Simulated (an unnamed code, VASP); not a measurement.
# Ge2As4W (WGe2As4 monolayer): VASP beside the unnamed code

One calculation is typed for both programs; each brings its own data sets. How far apart do they land? The cell is taken from a series of runs on this material, whose earlier steps may have relaxed, scaled, displaced or heated it; both programs get it as it stands.

Method: plane waves, with VASP 6.6.1 beside it; PBE with D3(BJ), in the unnamed code.

## 1. The starting structure

The cell holds 7 atoms: 4 As, 2 Ge and 1 W. Its edges and angles: a = 3.636 Å, b = 3.636 Å, c = 28.171 Å, α = 90.0°, β = 90.0°, γ = 120.0°. Vacuum lies along c.

## 2. The unnamed code: single point, PBE with D3(BJ)

The unnamed code runs on its default PAW (the set named soft_2) files.

A single point takes one fixed geometry, so differences don't come from the geometry; what else differs is listed under the comparison.

Contents of input.yaml:

```yaml
crystal:
  lattice:
    - [3.6362718343, 0.0, 0.0]
    - [-1.8181359171, 3.1491037835, 0.0]
    - [0.0, 0.0, 28.171007708]
  atoms:
    - { symbol: As, position: [0.0, 0.0, 0.3194773894] }
    - { symbol: Ge, position: [0.3333333333, 0.6666666667, 0.3616903976] }
    - { symbol: As, position: [0.3333333333, 0.6666666667, 0.4478842191] }
    - { symbol: W, position: [0.0, 0.0, 0.5] }
    - { symbol: As, position: [0.3333333333, 0.6666666667, 0.5521157809] }
    - { symbol: Ge, position: [0.3333333333, 0.6666666667, 0.6383096024] }
    - { symbol: As, position: [0.0, 0.0, 0.6805226106] }
kpoints:
  mp_grid: { grid: [12, 12, 1] }
  band_path:
    path: [[0, 0, 0], [0.5, 0, 0], [0.33333333, 0.33333333, 0], [0, 0, 0]]
    npoints: 16
hamiltonian:
  xc: pbe
  dispersion: d3bj
scf:
  occupations: { method: fermi_dirac, width: 0.02585 }
  convergence: { dr2_threshold: 1.0e-10 }
efield:
  axis: 3
  dipole_correction: true
  ramp_position: 0.97
  ramp_width: 0.06
  amplitude: 0
output:
  dos: { projected: true, e_range: [-6, 5] }
  write_potential: true
  write_density: true
  volumetric_format: npy
  elf: true
```

Command:

```
dft run input.yaml --threads 4 --pin off --max-ram 6144MiB --backend cpu --events-out ev --progress --plain --runs-dir out
```

Numbers of over 12 decimals in the logs are rounded to 6 here.

What it wrote:

```text
Engine: dft, x86_64-unknown-linux-gnu
Pseudopotentials: kind: paw
Pseudopotential: As, paw, valence charge 15, recommended cutoff 420 eV (normal), As.paw
Pseudopotential: Ge, paw, valence charge 14, recommended cutoff 420 eV (normal), Ge.paw
Pseudopotential: W, paw, valence charge 14, recommended cutoff 420 eV (normal), W.paw
Functional definition: PBE
  parameter kappa = 0.804
  parameter beta = 0.066725
  exchange = pbe_x(kappa = kappa, mu = beta*pi^2/3)
  correlation = pbe_c(beta = beta)
Crystal: 7 atoms, lattice volume = 322.586 Å³
Basis set: ecut = 420 eV, 6227 PW (Γ)
Bands: 62, of which v1, the nominal top of the filled ones, is band 51 counted from 1 (50 counted from 0)
Symmetry: 6 space group operations
k-points: 19 of 144 (time reversal used)
Non-local potential: As, projectors of the file, l = 0: 2, l = 1: 2, l = 2: 3, l = 3: 1
Non-local potential: Ge, projectors of the file, l = 0: 2, l = 1: 2, l = 2: 3, l = 3: 1
Non-local potential: W, projectors of the file, l = 0: 3, l = 1: 2, l = 2: 2, l = 3: 1
PAW form: soft (Blöchl's): semilocal exchange-correlation on the pseudo side does not see the compensation charge
PAW one-centre angular grid: As, 590 points (default); XC on 64 Gauss nodes
PAW one-centre angular grid: Ge, 590 points (default); XC on 64 Gauss nodes
PAW one-centre angular grid: W, 590 points (default); XC on 64 Gauss nodes
Initial density: superposition of atomic densities (neutral atoms: chi_scale 0, normalization atom), corrected by the library's trained network
Initial wavefunctions: pseudopotential atomic-orbital guess
Functional: x = pbe(κ = 0.804, μ = 0.219515), c = pbe(β = 0.066725)
SCF iter   1: F=—  HF=-38401.626074 eV  |F-HF|=—  |Δ(HF+E_count)|=         —  Δρ=4.23e-3  dr2=5.43e-1  ethr=1.77e-3  p=0.000 e·Å  D=3.14e-13 V/Å  ΔV_dip=-0.00 eV  dr2_dipole=1.81e-7  V_vac-E_F(+/−)=4.99/4.99 eV  ⟨swp⟩=7.3  Hψ=4616  notcnv=0  defer=5
efield: sawtooth ramp at fractional position 0.9700 (set: `efield.ramp_position`, or a place that a band, a saddle search or an elastic batch's reference lends), width 0.0600; the density the first Hamiltonian is built on has a dipole p = 0.000 e·Å; the dipole correction subtracts the counter field D = 3.14e-13 V/Å, which shifts the + side's vacuum level by -0.00 eV against the − side's; the planar-averaged density in the ramp window peaks in size at 2.8e-5 e/Å³
preconditioner: auto → Resta (q_TF=auto, 2.252 Å⁻¹)  ε∞=2.9  [insulator: Δε(μ)=0.256 eV  Ē_g=8.653 eV  σ=0.026 eV  W_gap=0.99  n_scr=74 (ndim 8)  ℏωp=12.1 eV  f_vac=0.529  D(μ)=0.02/eV (n_scr^D=0)  ε∞_Penn≈2.9  vacuum switching on, ρ_ref=5.4e-3 e/Å³]
SCF iter   2: F=—  HF=-38401.654814 eV  |F-HF|=—  |Δ(HF+E_count)|=   2.87e-2  Δρ=5.39e-3  dr2=9.06e-1  ethr=5.33e-4  p=0.000 e·Å  D=7.72e-5 V/Å  ΔV_dip=-0.00 eV  dr2_dipole=1.48e-6  V_vac-E_F(+/−)=4.06/4.06 eV  ⟨swp⟩=3.0  Hψ=1645  notcnv=0  defer=80
SCF iter   3: F=—  HF=-38401.584113 eV  |F-HF|=—  |Δ(HF+E_count)|=   7.07e-2  Δρ=1.81e-3  dr2=3.40e-2  ethr=5.33e-4  p=0.000 e·Å  D=1.31e-5 V/Å  ΔV_dip=-0.00 eV  dr2_dipole=4.28e-8  V_vac-E_F(+/−)=4.50/4.50 eV  ⟨swp⟩=2.2  Hψ=1333  notcnv=0  defer=87
SCF iter   4: F=—  HF=-38401.582969 eV  |F-HF|=—  |Δ(HF+E_count)|=   1.14e-3  Δρ=4.23e-4  dr2=5.00e-3  ethr=3.33e-5  p=0.000 e·Å  D=7.60e-5 V/Å  ΔV_dip=-0.00 eV  dr2_dipole=1.53e-6  V_vac-E_F(+/−)=4.54/4.54 eV  ⟨swp⟩=2.1  Hψ=1622  notcnv=0  defer=87
SCF iter   5: F=—  HF=-38401.582461 eV  |F-HF|=—  |Δ(HF+E_count)|=   5.08e-4  Δρ=1.51e-4  dr2=5.71e-4  ethr=4.91e-6  p=-0.000 e·Å  D=-9.71e-5 V/Å  ΔV_dip=0.00 eV  dr2_dipole=2.33e-6  V_vac-E_F(+/−)=4.56/4.56 eV  ⟨swp⟩=2.0  Hψ=1303  notcnv=0  defer=87
SCF iter   6: F=—  HF=-38401.582429 eV  |F-HF|=—  |Δ(HF+E_count)|=   3.21e-5  Δρ=7.30e-5  dr2=9.96e-5  ethr=5.60e-7  p=0.001 e·Å  D=3.04e-4 V/Å  ΔV_dip=-0.01 eV  dr2_dipole=2.27e-5  V_vac-E_F(+/−)=4.58/4.58 eV  ⟨swp⟩=2.0  Hψ=1403  notcnv=0  defer=87
SCF iter   7: F=—  HF=-38401.582429 eV  |F-HF|=—  |Δ(HF+E_count)|=   4.30e-7  Δρ=3.66e-5  dr2=7.68e-5  ethr=9.76e-8  p=-0.001 e·Å  D=-4.39e-4 V/Å  ΔV_dip=0.01 eV  dr2_dipole=4.68e-5  V_vac-E_F(+/−)=4.58/4.57 eV  ⟨swp⟩=2.6  Hψ=1325  notcnv=0  defer=87
SCF iter   8: F=—  HF=-38401.582423 eV  |F-HF|=—  |Δ(HF+E_count)|=   6.01e-6  Δρ=1.81e-5  dr2=3.54e-6  ethr=7.53e-8  p=-0.000 e·Å  D=-7.68e-5 V/Å  ΔV_dip=0.00 eV  dr2_dipole=1.27e-6  V_vac-E_F(+/−)=4.58/4.57 eV  ⟨swp⟩=2.0  Hψ=1163  notcnv=0  defer=87
SCF iter   9: F=—  HF=-38401.582525 eV  |F-HF|=—  |Δ(HF+E_count)|=   1.02e-4  Δρ=4.94e-6  dr2=2.58e-7  ethr=3.47e-9  p=-0.000 e·Å  D=-2.23e-5 V/Å  ΔV_dip=0.00 eV  dr2_dipole=1.18e-7  V_vac-E_F(+/−)=4.58/4.58 eV  ⟨swp⟩=2.0  Hψ=1340  notcnv=0  defer=87
SCF iter  10: F=—  HF=-38401.582525 eV  |F-HF|=—  |Δ(HF+E_count)|=   8.01e-8  Δρ=1.44e-6  dr2=8.07e-9  ethr=2.53e-10  p=0.000 e·Å  D=3.23e-8 V/Å  ΔV_dip=-0.00 eV  dr2_dipole=2.47e-11  V_vac-E_F(+/−)=4.58/4.58 eV  ⟨swp⟩=2.0  Hψ=1435  notcnv=0  defer=87
SCF iter  11: F=—  HF=-38401.582525 eV  |F-HF|=—  |Δ(HF+E_count)|=   4.06e-9  Δρ=6.05e-7  dr2=2.30e-9  ethr=7.91e-12  p=0.000 e·Å  D=3.69e-7 V/Å  ΔV_dip=-0.00 eV  dr2_dipole=3.61e-11  V_vac-E_F(+/−)=4.58/4.58 eV  ⟨swp⟩=2.1  Hψ=1966  notcnv=0  defer=87
SCF iter  12: F=—  HF=-38401.582525 eV  |F-HF|=—  |Δ(HF+E_count)|=   1.08e-9  Δρ=1.75e-7  dr2=4.76e-10  ethr=2.25e-12  p=0.000 e·Å  D=3.04e-7 V/Å  ΔV_dip=-0.00 eV  dr2_dipole=1.48e-12  V_vac-E_F(+/−)=4.58/4.58 eV  ⟨swp⟩=2.1  Hψ=1487  notcnv=0  defer=87
SCF iter  13: F=-38401.582525 eV  HF=-38401.582525 eV  |F-HF|=2.18e-11  |Δ(HF+E_count)|=  5.82e-11  Δρ=9.11e-8  dr2=7.06e-11  ethr=1.00e-12  p=-0.000 e·Å  D=-1.90e-7 V/Å  ΔV_dip=0.00 eV  dr2_dipole=4.62e-12  V_vac-E_F(+/−)=4.58/4.58 eV  ⟨swp⟩=10.9  Hψ=3839  notcnv=0
SCF 1 converged in 13 iterations: F = -38401.582525 eV  dr2 = 7.06e-11
  greatest PAW one-centre occupation: 0.999 electrons in one spin orbital (limit 2), on the W atom at site 3 (counted from 0), in its partial waves of l = 0
NSCF: frozen V_eff on 49 k-points
efield: sawtooth ramp at fractional position 0.9700 (kept from the solve that this one continues, or follows in the run), width 0.0600; the density the first Hamiltonian is built on has a dipole p = -0.000 e·Å; the dipole correction subtracts the counter field D = -1.90e-7 V/Å, which shifts the + side's vacuum level by +0.00 eV against the − side's; the planar-averaged density in the ramp window peaks in size at 1.1e-5 e/Å³
WARN: The output density's exchange-correlation potential varies sharply where the density is thin. Do not read a vacuum level from v_tot or v_xc, or from such a field of the output density. On a cell that repeats whose density bears no net charge and no dipole along the vacuum's axis use v_es (v_loc + v_h of the components); under efield.dipole_correction with no amplitude use v_es + v_field, which holds any externa [...]
SCF converged after 13 iterations
Free energy (F): -38401.582525 eV
Harris-Foulkes:  -38401.582525 eV  (|F-HF|=2.18e-11)
Internal energy: -38401.582524 eV  (E = F + TS)
E sigma→0 (E₀):  -38401.582525 eV
Entropy (-TS):   -0.000000 eV (-0.000 meV/atom)
Fermi energy:    2.541632 eV
Dipole field:    D = 0.000002 V/Å  (p = 0.000004 e·Å, saw-weighted, corrected)
Work function:   Φ+ = 4.5757 eV   Φ− = 4.5758 eV
Levels:          The Fermi level and band energies are counted from a zero that moves with the ramp; work functions are not
--- Per-component energies (eV) ---
  E_band       = -2224.248877
  E_kinetic    = 1086.187613
  E_local      = -135502.662797  (includes V_loc(G=0)·N_el)
  E_nonlocal   = -1841.909777
  E_hartree    = 67271.922638
  E_xc         = -734.753727
  E_vxc        = -684.817080  (∫ρ·V_xc dr)
  E_paw        = -19944.486601  (= ΣΔE_a)
  E_vpaw       = 175.107377  (= ΣTr[D̂ρ^β])
  E_aug_tail   = 0.000620  (compensation charges beyond the density's cutoff)
  E_efield     = 0.000000  (sawtooth field / dipole correction)
  E_vefield    = 0.000000  (∫n·V_field dr)
  E_ewald      = 51266.550983
  E_disp       = -2.431476  (pairwise vdW)
  E_smearing   = -0.000000  (= −TS)
  E_closure    = 0.000000  (closes the sum)
  Σ components = -38401.582525   (vs F -38401.582525, Δ=0.00e0)
--- Band table (eV; the first three rows and the last of 19) ---
  k-point 0: bands = [... 47 lower, 2.0889, 2.1277, 2.1277, 2.1588, 4.4624, 4.4678, 5.2179, 5.2179, ... 7 higher]
  k-point 1: bands = [... 47 lower, 1.4915, 1.8841, 1.9302, 2.1748, 4.6763, 4.7709, 5.2576, 5.3561, ... 7 higher]
  k-point 2: bands = [... 47 lower, 1.3307, 1.4332, 1.4904, 2.0036, 4.2508, 4.3676, 5.0674, 5.2829, ... 7 higher]
  k-point 18: bands = [... 47 lower, -0.3349, 0.4990, 1.1984, 2.2416, 2.8574, 3.0695, 4.1529, 4.1942, ... 7 higher]
```

Elapsed: 16 s, on 4 threads of Intel Xeon Platinum 8488C (Sapphire Rapids), shared host; peak memory 1.2 GiB.

Reading the cycles: dr2 is the Hartree energy of the density residual (eV), the measure of convergence; HF is the Harris–Foulkes estimate of the energy, which meets the free energy F at convergence.

## 3. VASP: single point, PBE with D3(BJ)

The same cell, functional, mesh and smearing now go to VASP, with its own data sets.

Lines of VASP's logs that name or quote its potential files are left out.

Contents of INCAR:

```
SYSTEM = Ge2As4W
PREC = Accurate
ENCUT = 520
EDIFF = 1E-06
NELM = 120
ISMEAR = -1
SIGMA = 0.02585
LREAL = .FALSE.
ALGO = Normal
GGA = PE
IVDW = 12
NBANDS = 34
LASPH = .TRUE.
LORBIT = 11
LWAVE = .FALSE.
LCHARG = .FALSE.
ISIF = 2
LDIPOL = .TRUE.
IDIPOL = 3
DIPOL = 0.5 0.5 0.5
LVHAR = .TRUE.
GGA_COMPAT = .FALSE.
EFERMI = MIDGAP
NELMDL = -8
KPAR = 2
```

Contents of POSCAR:

```
Ge2As4W
1.0
    3.6362718343      0.0000000000      0.0000000000
   -1.8181359171      3.1491037835      0.0000000000
    0.0000000000      0.0000000000     28.1710077080
As Ge W
4 2 1
Direct
    0.0000000000      0.0000000000      0.3194773894
    0.3333333333      0.6666666667      0.4478842191
    0.3333333333      0.6666666667      0.5521157809
    0.0000000000      0.0000000000      0.6805226106
    0.3333333333      0.6666666667      0.3616903976
    0.3333333333      0.6666666667      0.6383096024
    0.0000000000      0.0000000000      0.5000000000
```

Contents of KPOINTS:

```
Automatic mesh
0
Gamma
12 12 1
0 0 0
```

PAW data sets: As, Ge_d and W (PBE family, release 64).

Command:

```
mpirun -np 2 vasp_std
```

What it wrote:

```text
[banner, memory and clock lines left out]
running    2 mpi-ranks, on    1 nodes
 distrk:  each k-point on    1 cores,    2 groups
 distr:  one band on    1 cores,    1 groups

 POSCAR found type information on POSCAR AsGeW
 POSCAR found :  3 types and       7 ions
 LDA part: xc-table for (Slater+PW92), standard interpolation
 POSCAR, INCAR and KPOINTS ok, starting setup
 FFT: planning ... GRIDC
 FFT: planning ... GRID_SOFT
 FFT: planning ... GRID
 WAVECAR not read
 entering main loop
       N       E                     dE             d eps       ncg     rms          rms(c)
DAV:   1     0.475649565271E+03    0.47565E+03   -0.23850E+04  1576   0.197E+03
DAV:   2     0.297606031428E+02   -0.44589E+03   -0.43236E+03  1548   0.478E+02
DAV:   3    -0.384224729544E+02   -0.68183E+02   -0.67187E+02  1880   0.159E+02
DAV:   4    -0.416671208536E+02   -0.32446E+01   -0.32223E+01  1614   0.419E+01
DAV:   5    -0.417953579980E+02   -0.12824E+00   -0.12804E+00  1950   0.745E+00
DAV:   6    -0.417987336556E+02   -0.33757E-02   -0.33744E-02  1968   0.102E+00
DAV:   7    -0.417988188870E+02   -0.85231E-04   -0.85218E-04  1984   0.146E-01
DAV:   8    -0.417988211169E+02   -0.22299E-05   -0.22299E-05  1928   0.232E-02    0.191E+01
DAV:   9    -0.408175435914E+02    0.98128E+00   -0.55815E+00  1664   0.776E+00    0.678E+00
DAV:  10    -0.406795622638E+02    0.13798E+00   -0.30530E+00  1934   0.702E+00    0.508E+00
DAV:  11    -0.405097914395E+02    0.16977E+00   -0.92915E-01  1756   0.396E+00    0.602E-01
DAV:  12    -0.405149290283E+02   -0.51376E-02   -0.99271E-02  1456   0.137E+00    0.278E-01
DAV:  13    -0.405146848522E+02    0.24418E-03   -0.55616E-03  2000   0.338E-01    0.190E-01
DAV:  14    -0.405144710062E+02    0.21385E-03   -0.18289E-03  1610   0.185E-01    0.615E-02
[...]
DAV:  20    -0.405147008574E+02   -0.67136E-04   -0.46617E-06  1214   0.748E-03    0.277E-03
DAV:  21    -0.405147312438E+02   -0.30386E-04   -0.15704E-06  1140   0.429E-03    0.145E-03
DAV:  22    -0.405147444376E+02   -0.13194E-04   -0.81183E-07  1068   0.348E-03    0.785E-04
DAV:  23    -0.405147498377E+02   -0.54002E-05   -0.31106E-07  1022   0.204E-03    0.408E-04
DAV:  24    -0.405147528966E+02   -0.30588E-05   -0.19647E-07   948   0.120E-03    0.500E-04
DAV:  25    -0.405147559579E+02   -0.30613E-05   -0.85538E-08   886   0.982E-04    0.181E-04
DAV:  26    -0.405147582632E+02   -0.23053E-05   -0.88457E-08   920   0.687E-04    0.110E-04
DAV:  27    -0.405147591015E+02   -0.83832E-06   -0.26549E-08   870   0.470E-04
   1 F= -.42945910E+02 E0= -.42945910E+02  d E =-.218414E-06
```

OUTCAR, selected parts (step 3):

```text
ion  position               nearest neighbor table
   1  0.000  0.000  0.319-   5 2.41   5 2.41   5 2.41
   2  0.333  0.667  0.448-   5 2.43   7 2.56   7 2.56   7 2.56
   3  0.333  0.667  0.552-   6 2.43   7 2.56   7 2.56   7 2.56
   4  0.000  0.000  0.681-   6 2.41   6 2.41   6 2.41
   5  0.333  0.667  0.362-   1 2.41   1 2.41   1 2.41   2 2.43
   6  0.333  0.667  0.638-   4 2.41   4 2.41   4 2.41   3 2.43
   7  0.000  0.000  0.500-   2 2.56   3 2.56   2 2.56   3 2.56   2 2.56   3 2.56

  LATTYP: Found a hexagonal cell.
 ALAT       =     3.6362718343
 C/A-ratio  =     7.7472227027

 Subroutine GETGRP returns: Found 12 space group operations
 (whereof 12 operations were pure point group operations)

The static configuration has the point symmetry D_3h.

 Found     19 irreducible k-points:

   k-points           NKPTS =     19   k-points in BZ     NKDIM =     19   number of bands    NBANDS=     34

   dimension x,y,z NGX =    28 NGY =   28 NGZ =  210
   dimension x,y,z NGXF=    56 NGYF=   56 NGZF=  420

   ENCUT  =  520.0 eV  38.22 Ry    6.18 a.u.   6.76  6.76 52.38*2*pi/ulx,y,z

   NELECT =      54.0000    total number of electrons

 k-points in reciprocal lattice and weights: Automatic mesh
   0.00000000  0.00000000  0.00000000       0.007
   0.08333333 -0.00000000  0.00000000       0.042
   0.16666667  0.00000000  0.00000000       0.042
   0.25000000 -0.00000000  0.00000000       0.042
   0.33333333 -0.00000000  0.00000000       0.042
   0.41666667 -0.00000000  0.00000000       0.042
   0.50000000 -0.00000000  0.00000000       0.021
   0.08333333  0.08333333  0.00000000       0.042
   0.16666667  0.08333333  0.00000000       0.083
[...]
0.33333333  0.25000000  0.00000000       0.083
   0.33333333  0.33333333  0.00000000       0.014

 dipolmoment           0.000000      0.000000      0.000000 electrons x Angstroem

 average (electrostatic) potential at core
       1 -54.7730       2 -54.7684       3 -54.7684       4 -54.7730       5 -79.6369
       6 -79.6369       7 -45.9928

 E-fermi :  -0.1114

 k-point     1 :       0.0000    0.0000    0.0000
  band No.  band energies     occupation
    ...
     23      -0.5634      2.00000
     24      -0.5634      2.00000
     25      -0.5243      2.00000
     26      -0.5243      2.00000
     27      -0.4897      2.00000
     28       1.8120      0.00000
     29       1.8145      0.00000
     30       2.5796      0.00000
     31       2.5796      0.00000
     32       2.8625      0.00000
    ...

 k-point     2 :       0.0833   -0.0000    0.0000
  band No.  band energies     occupation
    ...
     23      -1.4352      2.00000
     24      -1.1510      2.00000
     25      -0.7686      2.00000
     26      -0.7220      2.00000
     27      -0.4731      2.00000
     28       2.0280      0.00000
     29       2.1255      0.00000
     30       2.6148      0.00000
     31       2.7080      0.00000
     32       2.7498      0.00000
    ...

 k-point     3 :       0.1667    0.0000    0.0000
  band No.  band energies     occupation
    ...
     23      -2.0222      2.00000
     24      -1.3053      2.00000
     25      -1.2203      2.00000
     26      -1.1620      2.00000
     27      -0.6440      2.00000
     28       1.6025      0.00000
     29       1.7187      0.00000
     30       2.4194      0.00000
     31       2.6374      0.00000
     32       2.8136      0.00000
    ...

 Edisp (eV)   -2.43115

  Total      -0.07226    -0.07226     0.04766    -0.00000     0.00000     0.00000
  in kB      -0.35889    -0.35889     0.23671    -0.00000     0.00000     0.00000
  external pressure =       -0.16 kB  Pullay stress =        0.00 kB

  energy-cutoff  :      520.00
  volume of cell :      322.59
      direct lattice vectors                 reciprocal lattice vectors
     3.636271834  0.000000000  0.000000000     0.275006943  0.158775332  0.000000000
    -1.818135917  3.149103784  0.000000000     0.000000000  0.317550665  0.000000000
     0.000000000  0.000000000 28.171007708     0.000000000  0.000000000  0.035497488

 POSITION                                       TOTAL-FORCE (eV/Angst)
 -----------------------------------------------------------------------------------
      0.00000      0.00000      9.00000         0.000000      0.000000     -0.041839
     -0.00000      2.09940     12.61735         0.000000      0.000000      0.060796
     -0.00000      2.09940     15.55366         0.000000     -0.000000     -0.060796
      0.00000      0.00000     19.17101         0.000000     -0.000000      0.041839
     -0.00000      2.09940     10.18918        -0.000000      0.000000      0.019831
     -0.00000      2.09940     17.98182        -0.000000      0.000000     -0.019831
      0.00000      0.00000     14.08550         0.000000      0.000000      0.000000
 -----------------------------------------------------------------------------------
    total drift:                                0.000002     -0.000001     -0.000000

  FREE ENERGIE OF THE ION-ELECTRON SYSTEM (eV)
  ---------------------------------------------------
  free  energy   TOTEN  =       -42.9459104435 eV

  energy  without entropy=      -42.9459102251  energy(sigma->0) =      -42.94591033

 vacuum level on the upper side and lower side of the slab         4.476         4.476

 total charge
# of ion       s       p       d       tot
------------------------------------------
    1        1.275   1.481   0.042   2.798
    2        1.207   1.560   0.067   2.833
    3        1.207   1.560   0.067   2.833
    4        1.275   1.481   0.042   2.798
    5        1.129   1.232  10.062  12.423
    6        1.129   1.232  10.062  12.423
    7        0.532   0.535   4.151   5.218
--------------------------------------------------
tot          7.752   9.081  24.494  41.326

[... 3 further parts left out ...]
```

The data set W keeps the semicore shell frozen, which is cheaper and a little less accurate.

## 4. Side by side

Known differences besides the potentials themselves: the data sets hold 102 valence electrons in the unnamed code (on its default PAW (the set named soft_2) files) and 54 in VASP; the cutoff is 420 eV in the unnamed code and 520 eV in VASP. Total energies have different zeros and are not compared.

Compared:

| quantity | unnamed code | VASP | difference |
| --- | --- | --- | --- |
| gap on the k mesh (eV) | 0.616 | 0.619 | -0.003 |

A gap on the mesh is an upper bound, since the band edges may lie between its points; neither run holds spin-orbit coupling, which can move the band edges of a compound of W. Where the cell holds vacuum, a pressure given here is an average over it and none of the material.

## 5. What came out

| Quantity | Value |
| --- | --- |
| difference in gap on the k mesh (single point, PBE with D3(BJ)) | -0.0033 eV |

What this shows: The difference in gap on the k mesh is -0.0033 eV (single point, PBE with D3(BJ)), within the 0.08 eV picked in this series as the mark of a large difference. The data sets hold unlike numbers of valence electrons (102 in the unnamed code and 54 in VASP), so part of the differences may come from the potentials. Such differences can come from data sets, numerical settings and the points named under the comparisons, not from the functional's error against experiment.

[Lines on the potential files, build, host, timing and source positions are cut from VASP's logs without a mark.]

[Logs are printed without paths, hosts, clocks, repeated set-up lines and the standing remarks that a program may print on its own settings, such as how far it seeks lower states.]

[Hosts, paths, dates, database ids (printed as entryN), source tags and the programs' standing remarks are cut or masked in the printed files.]

[VASP runs that did not converge can be left out without a line of their own.]
